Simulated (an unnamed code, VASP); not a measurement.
One calculation of CeC, two programs

```
CELL_PARAMETERS angstrom
3.09545 0.00000 0.00000
0.00000 3.09545 0.00000
0.00000 0.00000 3.09545
ATOMIC_POSITIONS crystal
Ce 0.00000 0.00000 0.00000
C 0.50000 0.50000 0.50000
```

Alike in both runs: task single point; functional PBEsol; k mesh 10 × 10 × 10; occupations gaussian, width 0.05 eV; no spin polarisation.

```csv
,VASP,unnamed code
version,VASP 6.6.1,unnamed code
potentials or method,"VASP PAW PBE potentials, release 64 (Ce, C)","scalar-relativistic, plane waves, PAW"
plane-wave cutoff (eV),520,420
valence electrons in the cell,16,16
```

The unnamed code gave:

* gap on the k mesh at the Fermi level (eV): none
* pressure (GPa): -5.1

**Question.** What did VASP give for the same quantities?

**Answer.** gap on the k mesh at the Fermi level (eV): none; pressure (GPa): -5.2.

A gap of «none» marks a metal or a gap that the smearing closes. The functional is the same, so the differences come from potentials, cutoffs and numerics.

Caveats: the PAW data sets were made with another functional, which shifts forces and pressure a little (VASP); without U or exact exchange the f levels are misplaced, which can close gaps and shift moments and volumes. Spin polarisation is off, so any magnetic state and its effect on volume and gap are missing. The runs have no spin-orbit coupling, so splittings on Ce are missing.
